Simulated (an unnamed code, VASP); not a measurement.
# Au (Au wire along [111], 19 atoms a period) in two plane-wave programs, part 2 of 2

One calculation is typed for both programs; each brings its own data sets. How far apart do they land? Of the first pair: The structure shown is the start of the unnamed-code relaxation below; VASP solves that cell, so the two are compared at the walk's first step.

VASP 6.6.1 and the unnamed code.

So far: Set-up; the unnamed code: relaxation, PBE.

### 3. VASP: single point, PBE, start cell, pair 1

Level of this step: PBE; plane waves and PAW (Au) (VASP).

The same cell, functional, mesh and smearing now go to VASP, with its own data sets.

Lines of VASP's logs that name or quote its potential files are left out.

File INCAR:

```
SYSTEM = Au
PREC = Accurate
ENCUT = 400
EDIFF = 1E-06
NELM = 120
ISMEAR = -1
SIGMA = 0.05
LREAL = .FALSE.
ALGO = Normal
GGA = PE
NBANDS = 129
LASPH = .TRUE.
LORBIT = 11
LWAVE = .FALSE.
LCHARG = .FALSE.
ISIF = 2
GGA_COMPAT = .FALSE.
KPAR = 4
```

File POSCAR:

```
Au
1.0
   14.1540000000      0.0000000000      0.0000000000
    0.0000000000     13.5930000000      0.0000000000
    0.0000000000      0.0000000000      7.2053310000
Au
19
Direct
    0.3441275964      0.5000092695      0.0000000000
    0.4480404126      0.6874196645      0.0000000000
    0.2402147803      0.4375391378      0.3333333333
    0.3441275964      0.6249495328      0.3333333333
    0.4480404126      0.4375391378      0.3333333333
    0.5519532288      0.2501287427      0.3333333333
    0.5519532288      0.6249495328      0.3333333333
    0.6558660449      0.4375391378      0.3333333333
    0.2402147803      0.5624794012      0.6666666667
    0.3441275964      0.3750690061      0.6666666667
    0.4480404126      0.5624794012      0.6666666667
    0.5519532288      0.7498897962      0.6666666667
    0.5519532288      0.3750690061      0.6666666667
    0.6558660449      0.5624794012      0.6666666667
    0.4480404126      0.3125988744      0.0000000000
    0.5519532288      0.5000092695      0.0000000000
    0.6558660449      0.3125988744      0.0000000000
    0.6558660449      0.6874196645      0.0000000000
    0.7597789318      0.5000092695      0.0000000000
```

File KPOINTS:

```
Automatic mesh
0
Gamma
1 1 12
0 0 0
```

PAW data sets: Au (PBE family, release 64).

Launch:

```
> mpirun -np 4 vasp_std
```

Numbers of over 12 decimals in the logs are rounded to 6 here.

What it wrote:

```text
[banner, memory and clock lines left out]
running    4 mpi-ranks, on    1 nodes
 distrk:  each k-point on    1 cores,    4 groups
 distr:  one band on    1 cores,    1 groups

 POSCAR found type information on POSCAR Au
 POSCAR found :  1 types and      19 ions
|                                                                             |
|               ----> ADVICE to this user running VASP <----                  |
|                                                                             |
|     You have a (more or less) 'large supercell' and for larger cells it     |
|     might be more efficient to use real-space projection operators.         |
|     Therefore, try LREAL= Auto in the INCAR file.                           |
|     Mind: For very accurate calculation, you might also keep the            |
|     reciprocal projection scheme (i.e. LREAL=.FALSE.).                      |
|                                                                             |

 LDA part: xc-table for (Slater+PW92), standard interpolation
 POSCAR, INCAR and KPOINTS ok, starting setup
 FFT: planning ... GRIDC
 FFT: planning ... GRID_SOFT
 FFT: planning ... GRID
 WAVECAR not read
 entering main loop
       N       E                     dE             d eps       ncg     rms          rms(c)
DAV:   1     0.128973397395E+04    0.12897E+04   -0.71062E+04  1806   0.105E+03
DAV:   2     0.671436605497E+02   -0.12226E+04   -0.11041E+04  2268   0.223E+02
DAV:   3    -0.493437748819E+02   -0.11649E+03   -0.10955E+03  2115   0.656E+01
DAV:   4    -0.523751245345E+02   -0.30313E+01   -0.30113E+01  2124   0.104E+01
DAV:   5    -0.524538632210E+02   -0.78739E-01   -0.78678E-01  2084   0.175E+00    0.221E+01
DAV:   6    -0.491216958256E+02    0.33322E+01   -0.10791E+01  1953   0.117E+01    0.163E+01
DAV:   7    -0.489669725737E+02    0.15472E+00   -0.98539E-01  1888   0.430E+00    0.759E+00
DAV:   8    -0.489514620492E+02    0.15511E-01   -0.14328E-01  1986   0.285E+00    0.169E+00
DAV:   9    -0.489454741367E+02    0.59879E-02   -0.19158E-02  1972   0.999E-01    0.250E-01
DAV:  10    -0.489457300527E+02   -0.25592E-03   -0.61833E-03  2012   0.363E-01    0.987E-02
DAV:  11    -0.489458485491E+02   -0.11850E-03   -0.55293E-04  1988   0.146E-01    0.437E-02
DAV:  12    -0.489459910596E+02   -0.14251E-03   -0.12648E-04  2026   0.393E-02    0.256E-02
DAV:  13    -0.489460471907E+02   -0.56131E-04   -0.29971E-05  2020   0.303E-02    0.886E-03
DAV:  14    -0.489460799498E+02   -0.32759E-04   -0.13403E-05  1946   0.118E-02    0.546E-03
DAV:  15    -0.489460970017E+02   -0.17052E-04   -0.63632E-06  1595   0.624E-03    0.263E-03
DAV:  16    -0.489461045464E+02   -0.75446E-05   -0.14401E-06  1220   0.270E-03    0.180E-03
DAV:  17    -0.489461115282E+02   -0.69818E-05   -0.62515E-07  1276   0.235E-03    0.104E-03
DAV:  18    -0.489461178137E+02   -0.62855E-05   -0.27623E-07  1268   0.151E-03    0.397E-04
DAV:  19    -0.489461221769E+02   -0.43631E-05   -0.15543E-07  1220   0.628E-04    0.283E-04
DAV:  20    -0.489461255213E+02   -0.33445E-05   -0.14709E-07  1244   0.438E-04    0.223E-04
DAV:  21    -0.489461264805E+02   -0.95912E-06   -0.45152E-08  1228   0.296E-04
   1 F= -.48946126E+02 E0= -.48911273E+02  d E =-.697070E-01
```

Hardware: 4 MPI ranks of Intel Xeon Platinum 8488C (Sapphire Rapids), shared host.

Parts of OUTCAR (step 3):

```text
ion  position               nearest neighbor table
   1  0.344  0.500  0.000-  16 2.94   3 2.94   9 2.94   5 2.94  11 2.94   4 2.94  10 2.94   2 2.94
                            15 2.94
   2  0.448  0.687  0.000-  18 2.94   7 2.94   4 2.94  12 2.94  11 2.94  16 2.94   1 2.94
   3  0.240  0.438  0.333-   5 2.94   1 2.94  10 2.94   9 2.94   4 2.94
   4  0.344  0.625  0.333-   7 2.94   9 2.94   2 2.94  11 2.94   1 2.94   3 2.94   5 2.94
   5  0.448  0.438  0.333-   3 2.94   8 2.94   1 2.94  16 2.94  13 2.94  10 2.94  15 2.94  11 2.94
                             4 2.94   7 2.94   6 2.94
   6  0.552  0.250  0.333-  17 2.94  15 2.94  13 2.94   8 2.94   5 2.94
   7  0.552  0.625  0.333-   4 2.94  18 2.94  14 2.94   2 2.94  11 2.94  16 2.94  12 2.94   8 2.94
                             5 2.94
   8  0.656  0.438  0.333-   5 2.94  16 2.94  13 2.94  17 2.94  14 2.94   7 2.94   6 2.94  19 2.94

  LATTYP: Found a simple orthorhombic cell.
 ALAT       =     7.2053310000
 B/A-ratio  =     1.8865198559
 C/A-ratio  =     1.9643788745

 Subroutine GETGRP returns: Found  2 space group operations
 (whereof  1 operations were pure point group operations)

The static configuration has the point symmetry C_1 .
 The point group associated with its full space group is C_2 .

 Found      7 irreducible k-points:

   k-points           NKPTS =      7   k-points in BZ     NKDIM =      7   number of bands    NBANDS=    129

   dimension x,y,z NGX =    96 NGY =   90 NGZ =   48
   dimension x,y,z NGXF=   192 NGYF=  180 NGZF=   96

   ENCUT  =  400.0 eV  29.40 Ry    5.42 a.u.  23.08 22.17 11.75*2*pi/ulx,y,z

   NELECT =     209.0000    total number of electrons

 k-points in reciprocal lattice and weights: Automatic mesh
   0.00000000  0.00000000  0.00000000       0.083
   0.00000000  0.00000000  0.08333333       0.167
   0.00000000  0.00000000  0.16666667       0.167
   0.00000000  0.00000000  0.25000000       0.167
   0.00000000  0.00000000  0.33333333       0.167
   0.00000000  0.00000000  0.41666667       0.167
   0.00000000  0.00000000  0.50000000       0.083

 average (electrostatic) potential at core
       1 -74.7351       2 -74.3766       3 -74.1181       4 -74.3611       5 -74.8049
       6 -74.0549       7 -74.7038       8 -74.4870       9 -74.1181      10 -74.3611
      11 -74.8049      12 -74.0549      13 -74.7038      14 -74.4870      15 -74.3766
      16 -74.8473      17 -74.2170      18 -74.2170      19 -74.1583

 E-fermi :  -1.7893

 k-point     1 :       0.0000    0.0000    0.0000
  band No.  band energies     occupation
    ...
     99      -3.0254      2.00000
    100      -2.9780      2.00000
    101      -2.9502      2.00000
    102      -2.5141      2.00000
    103      -2.4990      2.00000
    104      -1.6702      0.16921
    105      -1.4697      0.00334
    106      -1.4465      0.00210
    107      -1.2603      0.00005
    108      -1.1643      0.00001
    ...

 k-point     2 :       0.0000    0.0000    0.0833
  band No.  band energies     occupation
    ...
    101      -2.7166      2.00000
    102      -2.5519      2.00000
    103      -2.4085      1.99999
    104      -1.8614      1.61746
    105      -1.8196      1.29395
    106      -1.3276      0.00020
    107      -1.2577      0.00005
    108      -0.9511      0.00000
    109      -0.8088      0.00000
    110      -0.5840      0.00000
    ...

 k-point     3 :       0.0000    0.0000    0.1667
  band No.  band energies     occupation
    ...
    101      -2.7077      2.00000
    102      -2.5963      2.00000
    103      -2.3250      1.99996
    104      -2.0671      1.99230
    105      -1.8706      1.67137
    106      -1.4017      0.00086
    107      -1.2750      0.00007
    108      -0.7864      0.00000
    109      -0.6018      0.00000
    110      -0.4514      0.00000
    ...

  Total      -14.0375683    -12.1793664    -26.1039770      0.0000000      0.8342208      0.0000000
  in kB      -16.2238536    -14.0762456    -30.1695488      0.0000000      0.9641468      0.0000000
  external PRESSURE =     -20.1565493 kB  Pullay stress =       0.0000000 kB

  energy-cutoff  :      400.00
  volume of cell :     1386.27
      direct lattice vectors                 reciprocal lattice vectors
    14.154000000  0.000000000  0.000000000     0.070651406  0.000000000  0.000000000
     0.000000000 13.593000000  0.000000000     0.000000000  0.073567277  0.000000000
     0.000000000  0.000000000  7.205331000     0.000000000  0.000000000  0.138786129

 POSITION                                       TOTAL-FORCE (eV/Angst)
 -----------------------------------------------------------------------------------
      4.87078      6.79663      0.00000        -0.285784      0.000000      0.000000
      6.34156      9.34410      0.00000         0.228031     -0.419268      0.189010
      3.40000      5.94747      2.40178         0.869904      0.529909      0.192597
      4.87078      8.49494      2.40178         0.298641     -0.422566     -0.227260
      6.34156      5.94747      2.40178        -0.298438     -0.518558     -0.003522
      7.81235      3.40000      2.40178         0.003150      0.915853     -0.272429
      7.81235      8.49494      2.40178         0.077253      0.345359      0.139381
      9.28313      5.94747      2.40178        -0.115165      0.138420      0.060296
      3.40000      7.64578      4.80355         0.869904     -0.529909     -0.192597
      4.87078      5.09831      4.80355         0.298641      0.422566      0.227260
      6.34156      7.64578      4.80355        -0.298438      0.518558      0.003522
      7.81235     10.19325      4.80355         0.003150     -0.915853      0.272429
      7.81235      5.09831      4.80355         0.077253     -0.345359     -0.139381
      9.28313      7.64578      4.80355        -0.115165     -0.138420     -0.060296
      6.34156      4.24916      0.00000         0.228031      0.419268     -0.189010
      7.81235      6.79663      0.00000         0.331110      0.000000      0.000000
      9.28313      4.24916      0.00000        -0.529764      0.563420      0.247864
      9.28313      9.34410      0.00000        -0.529764     -0.563420     -0.247864
     10.75391      6.79663      0.00000        -1.112553      0.000000      0.000000
 -----------------------------------------------------------------------------------
    total drift:                               -0.000103     -0.000004     -0.000000

  FREE ENERGIE OF THE ION-ELECTRON SYSTEM (eV)
  ---------------------------------------------------
  free  energy   TOTEN  =       -48.9461264805 eV

  energy  without entropy=      -48.8764195043  energy(sigma->0) =      -48.91127299

 total charge
# of ion       s       p       d       tot
------------------------------------------
    1        0.524   0.244   8.749   9.517
    2        0.526   0.178   8.813   9.516
    3        0.544   0.117   8.849   9.510
    4        0.518   0.177   8.821   9.516
    5        0.510   0.270   8.778   9.559
    6        0.552   0.116   8.848   9.515
    7        0.520   0.239   8.765   9.523
    8        0.527   0.205   8.792   9.523
    9        0.544   0.117   8.849   9.510
   10        0.518   0.177   8.821   9.516
   11        0.510   0.270   8.778   9.559
   12        0.552   0.116   8.848   9.515
   13        0.520   0.239   8.765   9.523
   14        0.527   0.205   8.792   9.523
   15        0.526   0.178   8.813   9.516
   16        0.499   0.284   8.792   9.575
   17        0.537   0.144   8.834   9.516
   18        0.537   0.144   8.834   9.516
   19        0.537   0.116   8.855   9.508
--------------------------------------------------
tot         10.027   3.535 167.393 180.955

[... 3 further parts left out ...]
```

This run has no spin polarisation. Its electron count is odd, so without a moment it is a metal by construction.

### 4. Differences

Known differences besides the potentials themselves: the data sets hold 361 valence electrons in the unnamed code (on its default PAW (the set named soft_2) files) and 209 in VASP; the cutoff is 420 eV in the unnamed code and 400 eV in VASP. Total energies have different zeros and are not compared.

Forces on 10 of the 19 atoms, those with the largest forces and the largest differences (eV/Å; atoms numbered as in POSCAR):

```tsv
atom	unnamed code x, y, z	VASP x, y, z
Au3	0.868, 0.528, 0.191	0.870, 0.530, 0.193
Au6	0.003, 0.913, -0.271	0.003, 0.916, -0.272
Au7	0.080, 0.351, 0.140	0.077, 0.345, 0.139
Au9	0.868, -0.528, -0.191	0.870, -0.530, -0.193
Au11	-0.301, 0.523, 0.003	-0.298, 0.519, 0.004
Au12	0.003, -0.913, 0.271	0.003, -0.916, 0.272
Au13	0.080, -0.351, -0.140	0.077, -0.345, -0.139
Au17	-0.528, 0.560, 0.247	-0.530, 0.563, 0.248
Au18	-0.528, -0.560, -0.247	-0.530, -0.563, -0.248
Au19	-1.109, 0.000, 0.000	-1.113, 0.000, 0.000
```

The forces differ by 2.5 meV/Å r.m.s., which is 0.6 % of the r.m.s. force of 0.397 eV/Å (both taken over all components).

### 5. The unnamed code: relaxation, PBE

This run makes the geometry at which the two programs are then compared. The cell compared in this pair holds 1294.50 Å³, against 1386.27 Å³ for the pair before.

The structure compared here is the end of the unnamed-code relaxation.

This is the run of step 2 again, met here at its other cell.

### 6. VASP: single point, PBE, cell relaxed in part, pair 2

The same cell, functional, mesh and smearing now go to VASP, with its own data sets.

Edit INCAR of step 3 so:

```diff
@@ -2,3 +2,3 @@
 PREC = Accurate
-ENCUT = 400
+ENCUT = 500
 EDIFF = 1E-06
```

File POSCAR:

```
Au
1.0
   14.1540000000      0.0000000000      0.0000000000
    0.0000000000     13.5930000000      0.0000000000
    0.0000000000      0.0000000000      6.7283537703
Au
19
Direct
    0.3372710564      0.5000092530      0.0000000000
    0.4493928819      0.6914728826      0.0106696041
    0.2457907807      0.4400188701      0.3372881434
    0.3457777180      0.6262730186      0.3240533883
    0.4438204397      0.4275820228      0.3338694160
    0.5550314704      0.2539427424      0.3210045614
    0.5547481494      0.6351631134      0.3395089284
    0.6587076718      0.4376872812      0.3434361061
    0.2457907807      0.5599996359      0.6627118566
    0.3457777180      0.3737454874      0.6759466117
    0.4438204397      0.5724364832      0.6661305840
    0.5550314704      0.7460757636      0.6789954386
    0.5547481494      0.3648553926      0.6604910716
    0.6587076718      0.5623312248      0.6565638939
    0.4493928819      0.3085456234      0.9893303959
    0.5468360291      0.5000092530      0.0000000000
    0.6552133688      0.3175310877      0.9977481200
    0.6552133688      0.6824874183      0.0022518800
    0.7469114864      0.5000092530      0.0000000000
```

KPOINTS is that of step 3.

Launch:

```
> mpirun -np 4 vasp_std
```

What it wrote:

```text
[banner, memory and clock lines left out]
running    4 mpi-ranks, on    1 nodes
[...]
[... a notice as in an earlier step ...]

 LDA part: xc-table for (Slater+PW92), standard interpolation
 POSCAR, INCAR and KPOINTS ok, starting setup
[...]
entering main loop
       N       E                     dE             d eps       ncg     rms          rms(c)
DAV:   1     0.138430062109E+04    0.13843E+04   -0.81824E+04  1806   0.127E+03
DAV:   2     0.619289220920E+02   -0.13224E+04   -0.12033E+04  2204   0.247E+02
DAV:   3    -0.515069422392E+02   -0.11344E+03   -0.10723E+03  2098   0.673E+01
DAV:   4    -0.543153980706E+02   -0.28085E+01   -0.27919E+01  2076   0.104E+01
[...]
DAV:  17    -0.504663715338E+02   -0.39615E-05   -0.54118E-07  1284   0.158E-03    0.626E-04
DAV:  18    -0.504663732404E+02   -0.17065E-05   -0.21907E-07  1250   0.903E-04    0.443E-04
DAV:  19    -0.504663738712E+02   -0.63080E-06   -0.58800E-08  1228   0.522E-04
   1 F= -.50466374E+02 E0= -.50437054E+02  d E =-.586396E-01
```

Hardware: 4 MPI ranks of Intel Xeon Platinum 8488C (Sapphire Rapids), shared host.

From OUTCAR (step 6):

```text
  Total       -0.6015742     -0.5990018     -0.4675841      0.0000000      0.0036031      0.0000000
  in kB       -0.7445544     -0.7413707     -0.5787180      0.0000000      0.0044594      0.0000000
  external PRESSURE =      -0.6882144 kB  Pullay stress =       0.0000000 kB

 POSITION                                       TOTAL-FORCE (eV/Angst)
 -----------------------------------------------------------------------------------
      4.77373      6.79663      0.00000         0.001730     -0.000000      0.000000
      6.36071      9.39919      0.07179         0.001646     -0.006924      0.000444
      3.47892      5.98118      2.26939         0.010967      0.002439     -0.003010
      4.89414      8.51293      2.18035         0.002427     -0.006033     -0.002520
      6.28183      5.81212      2.24639        -0.000222      0.000738      0.000231
      7.85592      3.45184      2.15983         0.000246      0.009385     -0.002714
      7.85191      8.63377      2.28434        -0.000375     -0.004484      0.001471
      9.32335      5.94948      2.31076        -0.004948      0.003406      0.000218
      3.47892      7.61208      4.45896         0.010967     -0.002439      0.003010
      4.89414      5.08032      4.54801         0.002427      0.006033      0.002520
      6.28183      7.78113      4.48196        -0.000222     -0.000738     -0.000231
      7.85592     10.14141      4.56852         0.000246     -0.009385      0.002714
      7.85191      4.95948      4.44402        -0.000375      0.004484     -0.001471
      9.32335      7.64377      4.41759        -0.004948     -0.003406     -0.000218
[...]
-----------------------------------------------------------------------------------
    total drift:                                0.000100      0.000001      0.000000

  FREE ENERGIE OF THE ION-ELECTRON SYSTEM (eV)
  ---------------------------------------------------
  free  energy   TOTEN  =       -50.4663738712 eV

  energy  without entropy=      -50.4077342978  energy(sigma->0) =      -50.43705408

[... 1 part as in an earlier step ...]

[... 2 further parts left out ...]
[key lines of the parts left out:]
E-fermi :  -1.4412
```

### 7. Side by side

What differs besides the data sets and the points named for the pairs above, as far as they apply: the data sets hold 361 valence electrons in the unnamed code (on its default PAW (the set named soft_2) files) and 209 in VASP; the cutoff is 420 eV in the unnamed code and 500 eV in VASP; the unnamed code's pressure holds a Pulay correction, VASP's none. Total energies have different zeros and are not compared.

The two programs side by side:

```tsv
quantity	unnamed code	VASP	difference
pressure (GPa)	-0.01	-0.07	+0.05
```

The largest component of a force difference here is 10 meV/Å.

### 8. What came out

```yaml
r_m_s_force_difference_single_point_pbe_start_cell_pair_1: 0.64 % of the r.m.s. force
difference_in_pressure_single_point_pbe_cell_relaxed_in_part_pair_2: 0.054 GPa
```

In words: The r.m.s. force difference is 0.64 % of the r.m.s. force (single point, PBE, start cell, pair 1), within the 3 % picked in this series as the mark of a large difference. The data sets hold unlike numbers of valence electrons (361 in the unnamed code and 209 in VASP), so part of the differences may come from the potentials. How closely two codes agree says nothing of how well the functional describes the real material.

[Lines on the potential files, build, host, timing and source positions are cut from VASP's logs without a mark.]

[Logs are printed without paths, hosts, clocks, repeated set-up lines and the standing remarks that a program may print on its own settings, such as how far it seeks lower states.]

[Hosts, paths, dates, database ids (printed as entryN), source tags and the programs' standing remarks are cut or masked in the printed files.]

[VASP runs that did not converge can be left out without a line of their own.]
